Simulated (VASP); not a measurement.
Here is a VASP 6.6.1 calculation.

INCAR

```
SYSTEM = KCaF3
ALGO     = Normal         ! electronic algorithm
EDIFF    = 1E-6           ! SCF threshold, eV
ENCUT    = 600            ! plane-wave cutoff, eV
GGA      = PS             ! functional
GGA_COMPAT= .FALSE.      
ISIF     = 2              ! what is computed and relaxed
ISMEAR   = 0              ! smearing method
LASPH    = .TRUE.         ! aspherical terms in the spheres
LCHARG   = .TRUE.         ! write CHGCAR
LELF     = .TRUE.         ! ELF
LREAL    = .FALSE.        ! projectors in reciprocal space
LVHAR    = .TRUE.       
LWAVE    = .FALSE.        ! write WAVECAR
NBANDS   = 28             ! bands
NELM     = 120            ! most SCF steps
PREC     = Accurate       ! precision mode
SIGMA    = 0.01           ! smearing width, eV
```

File KPOINTS:

```
k-points
0
G
  6 6 6
  0 0 0
```

The input POSCAR:

```
KCaF3
1.0
    4.2023000000      0.0000000000      0.0000000000
    0.0000000000      4.2023000000      0.0000000000
    0.0000000000      0.0000000000      4.2023000000
K Ca F
1 1 3
Direct
    0.0000000000      0.0000000000      0.0000000000
    0.5000000000      0.5000000000      0.5000000000
    0.5000000000      0.5000000000      0.0000000000
    0.5000000000      0.0000000000      0.5000000000
    0.0000000000      0.5000000000      0.5000000000
```

Potentials or basis: VASP PAW PBE potentials, release 64 (K_sv, Ca_sv, F).

The run is started by

```bash
$ cat potpaw_PBE.64/K_sv/POTCAR potpaw_PBE.64/Ca_sv/POTCAR potpaw_PBE.64/F/POTCAR > POTCAR
$ mpirun -np 1 vasp_std > vasp.out
```

(1) Estimate the band gap on the k mesh.

(2) Predict the pressure.

## Answers

(1) 6.91 eV.

(2) 10.9 GPa.

Caveat: the cell stands under pressure; the PAW data sets were made with another functional, which shifts forces and pressure a little.

Time and hardware: the PBEsol single point behind this (5 atoms in its input) needed 80 s of wall time on one MPI rank of Intel Xeon 8481C. The host was shared with other jobs, which can slow a run.
